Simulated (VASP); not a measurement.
# VSi63C64 (a cell with a defect) in VASP: relaxation of the atoms with PBE

Aim: the relaxation of the atoms of VSi63C64 (a cell with a defect) with PBE.

Everything below comes from runs of VASP 6.6.1. Logs are shortened: lines on timing, memory, paths and dates and some standing lists are left out, and cuts for length are marked.

**1. The crystal as given**

The cell holds a defect, 128 atoms: a = 12.376 Å, b = 12.376 Å, c = 10.130 Å, α = 90.00°, β = 90.00°, γ = 120.00°.

The cell was built by a generator and needn't be a form met in nature.

**2. Relaxation of the atoms, PBE, collinear spin, ferromagnetic start**

File INCAR:

```
PREC = Accurate
ENCUT = 420
EDIFF = 1E-5
ISMEAR = 0
SIGMA = 0.01
LREAL = Auto
LASPH = T
NELM = 120
ALGO = Fast
ISIF = 2
LWAVE = F
LCHARG = F
ISPIN = 2
MAGMOM = 0 0 0 0 0 0 0 0 0 0 0 0 0 0 0 0 0 0 0 0 0 0 0 0 0 0 0 0 0 0 0 0 0 0 0 0 0 0 0 0 0 0 0 0 0 0 0 0 0 0 0 0 0 0 0 0 0 0 0 0 0 0 0 1 0 0 0 0 0 0 0 0 0 0 0 0 0 0 0 0 0 0 0 0 0 0 0 0 0 0 0 0 0 0 0 0 0 0 0 0 0 0 0 0 0 0 0 0 0 0 0 0 0 0 0 0 0 0 0 0 0 0 0 0 0 0 0 0
LORBIT = 11
NUPDOWN = 1
LMAXMIX = 4
GGA = PE
IBRION = 2
NSW = 40
EDIFFG = -0.01
ISYM = 0
NCORE = 4
```

File KPOINTS:

```
regular mesh
0
Gamma
  1 1 1
```

File POSCAR:

```
VSi63C64
1.0
   12.3760000000      0.0000000000      0.0000000000
   -6.1880000000     10.7179303972      0.0000000000
    0.0000000000      0.0000000000     10.1300000000
Si V C
63 1 64
Direct
    0.0000000000      0.0000000000      0.0000000000
    0.0000000000      0.0000000000      0.5000000000
    0.1666666667      0.0833333333      0.7500000000
    0.0000000000      0.2500000000      0.0000000000
    0.0833333333      0.4166666667      0.2500000000
    0.0000000000      0.2500000000      0.5000000000
[... 120 lines left out ...]
    0.7500000000      0.7500000000      0.6875000000
    0.9166666667      0.8333333333      0.9375000000
```

Potentials or basis: VASP PAW PBE potentials, release 64 (Si, V_sv, C).

Started as:

```
$ cat potpaw_PBE.64/Si/POTCAR potpaw_PBE.64/V_sv/POTCAR potpaw_PBE.64/C/POTCAR > POTCAR
$ mpirun -np 8 vasp_gam > vasp.out
```

OUTCAR:

```text
PREC = Accurate
   ENCUT = 420
   EDIFF = 1E-5
   ISMEAR = 0
   LREAL = Auto
   LASPH = T
   NELM = 120
   ISIF = 2
   ISPIN = 2
   LORBIT = 11
   NUPDOWN = 1
   GGA = PE
   IBRION = 2
   NSW = 40
   EDIFFG = -0.01
   ISYM = 0

 ion  position               nearest neighbor table
   1  0.000  0.000  0.000- 116 1.90 128 1.90  68 1.90  65 1.90   4 3.09  12 3.09  20 3.09  60 3.09
                            48 3.09  16 3.09  51 3.10  13 3.10  63 3.10  61 3.10   3 3.10
   2  0.000  0.000  0.500-  78 1.90  66 1.90 126 1.90  67 1.90   6 3.09  14 3.09  22 3.09  62 3.09
                            50 3.09  18 3.09  51 3.10  13 3.10  63 3.10   3 3.10  61 3.10
   3  0.167  0.083  0.750-  83 1.90  87 1.90  67 1.90  68 1.90   7 3.09  15 3.09  23 3.09  63 3.09
                            51 3.09  19 3.09  16 3.10  18 3.10  22 3.10  20 3.10   1 3.10   2 3.10
   4  0.000  0.250  0.000- 120 1.90 116 1.90  72 1.90  69 1.90   1 3.09   8 3.09  24 3.09  48 3.09
                            20 3.09  52 3.09  55 3.10   5 3.10  51 3.10  49 3.10   7 3.10
   5  0.083  0.417  0.250-  73 1.90  69 1.90  89 1.90  70 1.90  25 3.09  49 3.09   9 3.09  21 3.09
                            53 3.09   8 3.10  10 3.10   6 3.10   4 3.10  24 3.10  26 3.10
   6  0.000  0.250  0.500-  66 1.90  70 1.90 114 1.90  71 1.90   2 3.09  10 3.09  26 3.09  50 3.09
                            22 3.09  54 3.09  55 3.10   5 3.10  51 3.10   7 3.10  49 3.10
   7  0.167  0.333  0.750-  87 1.90  91 1.90  71 1.90  72 1.90   3 3.09  11 3.09  27 3.09  51 3.09
                            23 3.09  55 3.09  20 3.10  22 3.10  26 3.10  24 3.10   6 3.10   4 3.10
   8  0.000  0.500  0.000- 124 1.90 120 1.90  76 1.90  73 1.90   4 3.09  12 3.09  28 3.09  52 3.09
                            24 3.09  56 3.09   5 3.10  59 3.10   9 3.10  55 3.10  53 3.10  11 3.10
   9  0.083  0.667  0.250-  77 1.90  73 1.90  93 1.90  74 1.90   5 3.09  13 3.09  29 3.09  53 3.09
                            25 3.09  57 3.09  12 3.10  14 3.10  10 3.10   8 3.10  28 3.10  30 3.10
  10  0.000  0.500  0.500-  70 1.90  74 1.90 118 1.90  75 1.90   6 3.09  14 3.09  30 3.09  54 3.09
                            26 3.09  58 3.09   5 3.10  59 3.10   9 3.10  55 3.10  11 3.10  53 3.10
  11  0.167  0.583  0.750-  91 1.90  95 1.90  75 1.90  76 1.90   7 3.09  15 3.09  31 3.09  55 3.09
                            27 3.09  59 3.09  24 3.10  26 3.10  30 3.10  28 3.10  10 3.10   8 3.10
[... 167 lines left out ...]
 127  0.750  0.750  0.688-  47 1.90  43 1.90  63 1.90  62 1.90
 128  0.917  0.833  0.938-  12 1.90   1 1.90  60 1.90  63 1.90

IMPORTANT INFORMATION: All symmetrisations will be switched off!
NOSYMM: (Re-)initialisation of all symmetry stuff for point group C_1.

----------------------------------------------------------------------------------------

                                     Primitive cell

  volume of cell :    1343.6949

  direct lattice vectors                    reciprocal lattice vectors
    12.376000000  0.000000000  0.000000000     0.080801551  0.046650797  0.000000000
    -6.188000000 10.717930397  0.000000000     0.000000000  0.093301595  0.000000000
     0.000000000  0.000000000 10.130000000     0.000000000  0.000000000  0.098716683

  length of vectors
    12.376000000 12.376000000 10.130000000     0.093301595  0.093301595  0.098716683

  position of ions in fractional coordinates (direct lattice)
     0.000000000  0.000000000  0.000000000
     0.000000000  0.000000000  0.500000000
     0.166666667  0.083333333  0.750000000
     0.000000000  0.250000000  0.000000000
     0.083333333  0.416666667  0.250000000
     0.000000000  0.250000000  0.500000000
[... 120 lines left out ...]
     0.750000000  0.750000000  0.687500000
     0.916666667  0.833333333  0.937500000

  ion indices of the primitive-cell ions
   primitive index   ion index
                 1           1
                 2           2
                 3           3
                 4           4
                 5           5
                 6           6
[... 68 lines left out ...]
                75          75
                76          76
   k-points           NKPTS =      1   k-points in BZ     NKDIM =      1   number of bands    NBANDS=    326
   number of dos      NEDOS =    301   number of ions     NIONS =    128
   total plane-waves  NPLWV = 493920
   dimension x,y,z NGX =    84 NGY =   84 NGZ =   70
   dimension x,y,z NGXF=   168 NGYF=  168 NGZF=  140
   ions per type =              63   1  64
   NGX,Y,Z   is equivalent  to a cutoff of  11.28, 11.28, 11.49 a.u.
   NGXF,Y,Z  is equivalent  to a cutoff of  22.57, 22.57, 22.98 a.u.
 SYSTEM =  unknown system
   PREC   = accura    normal or accurate (medium, high low for compatibility)
   ISTART =      0    job   : 0-new  1-cont  2-samecut
   ICHARG =      2    charge: 1-file 2-atom 10-const
   ISPIN  =      2    spin polarized calculation?
   LNONCOLLINEAR =      F non collinear calculations
   LSORBIT =      F    spin-orbit coupling
   LASPH  =      T    aspherical Exc in radial PAW
   ENCUT  =  420.0 eV  30.87 Ry    5.56 a.u.  20.68 20.68 16.93*2*pi/ulx,y,z
   NELM   =    120;   NELMIN=  2; NELMDL= -5     # of ELM steps
   EDIFF  = 0.1E-04   stopping-criterion for ELM
   LREAL  =      T    real-space projection
   EDIFFG = -.1E-01   stopping-criterion for IOM
   NSW    =     40    number of steps for IOM
   IBRION =      2    ionic relax: 0-MD 1-quasi-New 2-CG
   NFREE  =      1    steps in history (QN), initial steepest desc. (CG)
   ISIF   =      2    stress and relaxation
   ISYM   =      0    0-nonsym 1-usesym 2-fastsym
   POTIM  = 0.5000    time-step for ionic-motion
   TEBEG  =    0.0;   TEEND  =   0.0 temperature during run
   PSTRESS=    0.0 pullay stress
   NELECT =     521.0000    total number of electrons
   NUPDOWN=       1.0000    fix difference up-down
   EMIN   =  10.00;   EMAX   =-10.00  energy-range for DOS
   EFERMI =   0.00;   METHOD = LEGACY
   ISMEAR =     0;   SIGMA  =   0.01  broadening in eV -4-tet -1-fermi 0-gaus
   EFERMI_NEDOS =   21; number of points for ismear=-14 and -15
   IALGO  =     68    algorithm
   IMIX   =      4    mixing-type and parameters
     AMIX     =   0.40;   BMIX     =  1.00
     AMIX_MAG =   1.60;   BMIX_MAG =  1.00
  volume/ion in A,a.u.               =      10.50        70.84
  Fermi-wavevector in a.u.,A,eV,Ry     =   1.193770  2.255897 19.389470  1.425086
  Thomas-Fermi vector in A             =   2.329776
   LORBIT       =     11    0 simple, 1 ext, 2 COOP (PROOUT), +10 PAW based schemes
   GGA     = PE    functional components
   LHFCALC =     F    Hartree Fock is set to
   AEXX    =    0.0000 exact exchange contribution
   IVDW    =     0    specifies the selected vdW correction
   LEPSILON=     F    determine dielectric tensor
   LRPA    =     F    only Hartree local field effects (RPA)
 conjugate gradient relaxation of ions
 spin polarized calculation
 RMM-DIIS sequential band-by-band and
 Gauss-broadening in eV      SIGMA  =   0.01
  energy-cutoff  :      420.00
  volume of cell :     1343.69
 maximum number of plane-waves:     13172
 NGX is ok and might be reduce to    84
   NGX = 41   NGY = 41   NGZ = 33

--------------------------------------- Ionic step        1  -------------------------------------------

 number of electron     520.9999979 magnetization       1.0000000

 Free energy of the ion-electron system (eV)
  ---------------------------------------------------
  ext. energy  EPLUGINS =         0.00000000
  ---------------------------------------------------
  free energy    TOTEN  =      -961.01740741 eV

  energy without entropy =     -961.01739202  energy(sigma->0) =     -961.01739971

------------------------ aborting loop because EDIFF is reached ----------------------------------------

  FORCE on cell =-STRESS in cart. coord.  units (eV):
  Direction    XX          YY          ZZ          XY          YZ          ZX
  --------------------------------------------------------------------------------------
  -------------------------------------------------------------------------------------
  Total        5.0088655      3.4229659     -4.8047908     -0.0230854      0.3272556     -0.0216985
  in kB        5.9724054      4.0814311     -5.7290735     -0.0275262      0.3902087     -0.0258725
  external PRESSURE =       1.4415877 kB  Pullay stress =       0.0000000 kB
[... 467 lines left out ...]
  FREE ENERGIE OF THE ION-ELECTRON SYSTEM (eV)
  ---------------------------------------------------
  free  energy   TOTEN  =      -961.2692154678 eV

  energy  without entropy=     -961.2692154556  energy(sigma->0) =     -961.26921546

[... ionic steps 4 to 9 ...]

--------------------------------------- Ionic step       10  -------------------------------------------

 number of electron     520.9999991 magnetization       1.0000000

------------------------ aborting loop because EDIFF is reached ----------------------------------------

  FORCE on cell =-STRESS in cart. coord.  units (eV):
  Direction    XX          YY          ZZ          XY          YZ          ZX
  --------------------------------------------------------------------------------------
  -------------------------------------------------------------------------------------
  Total        5.6763858      3.7539093     -7.3281290     -0.0004217      0.5613246     -0.0000039
  in kB        6.7683344      4.4760371     -8.7378183     -0.0005028      0.6693049     -0.0000047
  external PRESSURE =       0.8355178 kB  Pullay stress =       0.0000000 kB
[... 309 lines left out ...]
  energy  without entropy=     -961.2991722692  energy(sigma->0) =     -961.29917227

--------------------------------------- Ionic step       12  -------------------------------------------

 number of electron     520.9999991 magnetization       1.0000000

 Free energy of the ion-electron system (eV)
  ---------------------------------------------------
  ext. energy  EPLUGINS =         0.00000000
  ---------------------------------------------------
  free energy    TOTEN  =      -961.29937307 eV

  energy without entropy =     -961.29937307  energy(sigma->0) =     -961.29937307

 E-fermi :   8.0561     XC(G=0): -11.2966

 val. band max:        9.2987518528   @ k =   0.0000   0.0000   0.0000
 cond. band min:       9.3867991842   @ k =   0.0000   0.0000   0.0000
 fundamental gap:      0.0880473314
 Fermi energy:         9.3427133846

 spin component 1

 k-point     1 :       0.0000    0.0000    0.0000
  band No.  band energies     occupation
      1     -55.6358      1.00000
      2     -29.6536      1.00000
      3     -29.6416      1.00000
      4     -29.3450      1.00000
      5      -7.3255      1.00000
      6      -6.3008      1.00000
[... 264 lines left out ...]
    271      11.0166      0.00000
    272      11.6500      0.00000
 Fermi energy:         8.0561225506

 spin component 2

 k-point     1 :       0.0000    0.0000    0.0000
  band No.  band energies     occupation
      1     -54.7953      1.00000
      2     -29.0373      1.00000
      3     -29.0354      1.00000
      4     -28.0653      1.00000
      5      -7.3240      1.00000
      6      -6.2997      1.00000
[... 264 lines left out ...]
    271      11.1543      0.00000
    272      11.6522      0.00000
 [bands above 272 left out]

------------------------ aborting loop because EDIFF is reached ----------------------------------------

  FORCE on cell =-STRESS in cart. coord.  units (eV):
  Direction    XX          YY          ZZ          XY          YZ          ZX
  --------------------------------------------------------------------------------------
  -------------------------------------------------------------------------------------
  Total        5.7052188      3.7349680     -7.2309036      0.0013583      0.5700767      0.0022524
  in kB        6.8027140      4.4534521     -8.6218900      0.0016196      0.6797406      0.0026857
  external PRESSURE =       0.8780920 kB  Pullay stress =       0.0000000 kB
[... 143 lines left out ...]
  FREE ENERGIE OF THE ION-ELECTRON SYSTEM (eV)
  ---------------------------------------------------
  free  energy   TOTEN  =      -961.2993730726 eV

  energy  without entropy=     -961.2993730726  energy(sigma->0) =     -961.29937307

 reached required accuracy - stopping structural energy minimisation

 total charge

# of ion       s       p       d       tot
------------------------------------------
    1        0.704   0.965   0.000   1.669
    2        0.701   0.961   0.000   1.662
    3        0.703   0.961   0.000   1.665
    4        0.700   0.960   0.000   1.660
    5        0.704   0.960   0.000   1.664
    6        0.701   0.960   0.000   1.662
[... 120 lines left out ...]
  127        0.833   1.710   0.000   2.543
  128        0.836   1.709   0.000   2.544
--------------------------------------------------
tot        100.088 176.062   3.191 279.342

 magnetization (x)

# of ion       s       p       d       tot
------------------------------------------
    1        0.006   0.006   0.000   0.012
    2        0.001   0.005   0.000   0.006
    3        0.000   0.000   0.000   0.000
    4        0.002   0.001   0.000   0.003
    5        0.001   0.001   0.000   0.002
    6        0.000   0.002   0.000   0.002
[... 120 lines left out ...]
  127        0.000  -0.000   0.000   0.000
  128        0.000   0.001   0.000   0.001
--------------------------------------------------
tot          0.035  -0.036   0.840   0.839
```

Run time: 19 min. Hardware: 8 MPI ranks of Intel Xeon 6975P-C (Granite Rapids), shared host; peak memory 0.36 GiB.

What came out:

| Quantity | Value |
| --- | --- |
| Free energy | -961.2994 eV |
| Energy gained by relaxing | 2.2 meV/atom |
| Ionic steps | 12 |
| Largest force after relaxing | 0.010 eV/Å |
| Net moment | 1.00 μB per cell |
| Site moments | Si +0.01, +0.00, -0.00; V +0.85; C -0.02, -0.01, +0.00, -0.00 μB |
| Valence electrons inside the program's atomic spheres | Si 1.67, 1.66; V 11.80; C 2.54, 2.55 |

Forces on the atoms (eV/Å):
```
Si   0.000  0.004 -0.004
Si   0.000  0.005 -0.005
Si   0.002  0.000  0.000
Si   0.006 -0.006  0.000
Si   0.002  0.001  0.000
Si   0.001  0.005  0.000
Si   0.000  0.002  0.003
Si   0.002 -0.002  0.000
Si   0.001  0.001 -0.003
Si  -0.001  0.003 -0.002
Si   0.002  0.000  0.002
Si  -0.001  0.001 -0.003
Si   0.002  0.002 -0.005
Si   0.000  0.006 -0.005
Si   0.002  0.001  0.000
Si   0.001 -0.002 -0.002
Si   0.000 -0.003 -0.001
Si   0.002  0.001  0.002
Si   0.000 -0.003  0.002
Si  -0.006 -0.006  0.000
Si  -0.002  0.001 -0.001
Si  -0.001  0.005  0.001
Si  -0.005 -0.003  0.002
Si   0.000 -0.003 -0.001
Si   0.000 -0.003 -0.001
Si   0.000  0.002  0.004
Si  -0.002  0.000  0.002
Si  -0.001 -0.004 -0.001
Si   0.001 -0.004 -0.001
Si  -0.001  0.001 -0.001
Si   0.000 -0.001  0.003
Si   0.000 -0.001  0.002
Si   0.000 -0.004  0.002
Si   0.000  0.001  0.000
Si   0.000 -0.003  0.002
Si  -0.002 -0.002  0.002
Si   0.004  0.001 -0.003
Si   0.000  0.003  0.001
Si   0.000 -0.004  0.004
Si  -0.002 -0.002  0.000
Si  -0.001  0.001 -0.003
Si   0.001  0.003 -0.002
Si  -0.003  0.002 -0.001
Si   0.001 -0.004 -0.001
Si  -0.001 -0.004 -0.001
Si   0.001  0.001 -0.001
Si  -0.002  0.001  0.000
Si  -0.001 -0.002 -0.002
Si   0.000 -0.003 -0.001
Si  -0.002  0.001  0.002
Si  -0.002  0.000  0.000
Si   0.002 -0.002  0.002
Si  -0.004  0.001 -0.003
Si   0.000  0.003  0.001
Si   0.005 -0.003  0.002
Si   0.000  0.001  0.002
Si   0.000 -0.002 -0.007
Si   0.000  0.003 -0.005
Si   0.003  0.002 -0.001
Si   0.001  0.001 -0.003
Si  -0.002  0.002 -0.005
Si   0.000  0.006 -0.005
Si   0.000  0.007 -0.004
V    0.000 -0.004 -0.004
C    0.000 -0.002  0.000
C    0.000  0.006 -0.001
C    0.000  0.002 -0.001
C    0.001 -0.003 -0.002
C   -0.003 -0.002  0.006
C   -0.001  0.001 -0.003
C    0.000  0.000  0.003
C    0.000 -0.004  0.002
C    0.003 -0.004  0.004
C   -0.002  0.002 -0.005
C   -0.001 -0.006  0.001
C   -0.001 -0.003  0.002
C    0.000  0.004  0.001
C   -0.001  0.007 -0.006
C   -0.007  0.005 -0.003
C    0.000 -0.002  0.000
C   -0.001  0.001  0.006
C   -0.001  0.003 -0.002
C   -0.002  0.002  0.000
C    0.002  0.000  0.001
C    0.003 -0.002  0.006
C    0.001  0.001 -0.003
C    0.000  0.000  0.003
C   -0.003 -0.004  0.000
C    0.000 -0.006  0.008
C    0.000 -0.003  0.002
C    0.000 -0.003  0.001
C    0.001 -0.003  0.002
C   -0.003 -0.005  0.003
C   -0.003  0.004  0.001
C    0.001  0.000  0.003
C    0.000 -0.001 -0.003
C    0.000  0.002  0.004
C    0.000  0.002  0.000
C    0.000 -0.003  0.004
C   -0.002  0.000  0.001
C   -0.004 -0.004  0.007
C   -0.002  0.001  0.003
C   -0.006  0.003  0.003
C    0.000 -0.004  0.002
C   -0.003 -0.004  0.004
C    0.002  0.002 -0.005
C    0.001 -0.006  0.001
C   -0.003  0.000 -0.003
C    0.003 -0.005  0.003
C    0.004  0.004  0.001
C   -0.001  0.000  0.003
C    0.000 -0.002  0.000
C    0.001  0.001  0.006
C    0.001  0.003 -0.002
C    0.002  0.002  0.000
C   -0.001 -0.003 -0.002
C    0.004 -0.004  0.007
C    0.002  0.001  0.003
C    0.006  0.003  0.003
C    0.003 -0.004  0.000
C    0.000  0.001  0.002
C    0.000  0.008 -0.001
C    0.000  0.001 -0.003
C    0.003  0.000 -0.003
C    0.000  0.004  0.001
C    0.001  0.007 -0.006
C    0.007  0.005 -0.003
C    0.000  0.003 -0.007
```

Step by step:
| step | energy change (eV) | largest force (eV/Å) | pressure (GPa) |
| --- | --- | --- | --- |
| 1 | 0.0000 | 1.6999 | 0.14 |
| 2 | -0.2319 | 0.4076 | 0.10 |
| 3 | -0.2518 | 0.3228 | 0.09 |
| 4 | -0.2725 | 0.1244 | 0.09 |
| 5 | -0.2738 | 0.1233 | 0.08 |
| 6 | -0.2796 | 0.0631 | 0.09 |
| 7 | -0.2796 | 0.0633 | 0.08 |
| 8 | -0.2812 | 0.0291 | 0.08 |
| 9 | -0.2812 | 0.0293 | 0.08 |
| 10 | -0.2818 | 0.0135 | 0.08 |
| 11 | -0.2818 | 0.0141 | 0.08 |
| 12 | -0.2820 | 0.0100 | 0.09 |

Caveat: the cutoff is under 1.25 times the usual one of these potentials, so pressure, stress and relaxed cells hold a basis-set (Pulay) error; the total moment is fixed, so each spin has its own Fermi level.
